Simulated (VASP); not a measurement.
Data:

```xyz
3
Lattice="0.0000 2.6891 2.6891 2.6891 0.0000 2.6891 2.6891 2.6891 0.0000" Properties=species:S:1:pos:R:3 pbc="T T T"
Li     1.3446     1.3446     1.3446
Li     4.0337     4.0337     4.0337
S      0.0000     0.0000     0.0000
```

Calculation: PBE GGA, VASP's PBE PAW potentials (set 64) (plane waves; VASP). Numerical set-up: 620 eV cut-off, 7×7×7 Γ-centred mesh, Gaussian smearing of 0.050 eV, potentials Li_sv S.

Energy and stress use the plane-wave basis of the starting cell.

**Question.** The ions, cell shape and volume at an external pressure of 20.0 GPa are relaxed. Give the cell that the relaxation ends in.

**Answer.** 
```xyz
3
Lattice="0.0000 2.5939 2.5939 2.5939 0.0000 2.5939 2.5939 2.5939 0.0000" Properties=species:S:1:pos:R:3 pbc="T T T"
Li     1.2969     1.2969     1.2969
Li     3.8908     3.8908     3.8908
S      0.0000     0.0000     0.0000
```
Space group Fm-3m (225), at a tolerance of 0.03 Å.

**Question.** How do energy and volume change from the first to the last step?

**Answer.** The energy (σ→0) changes by +121.4 meV/atom and the volume by -10.3 %, in 3 ionic steps.

```
step  E(σ→0) (eV)  max force (eV/Å)  pressure (GPa)  volume (Å³)
----  -----------  ----------------  --------------  -----------
1        -11.7872             0.000           10.02        38.89
2        -11.3739             0.000           21.26        34.52
3        -11.4229             0.000           20.02        34.90
```

The compound is Li2S in the antifluorite structure. This run relaxes it under an external pressure of 20 GPa. Symmetry was kept, so distortions that lower it aren't found.
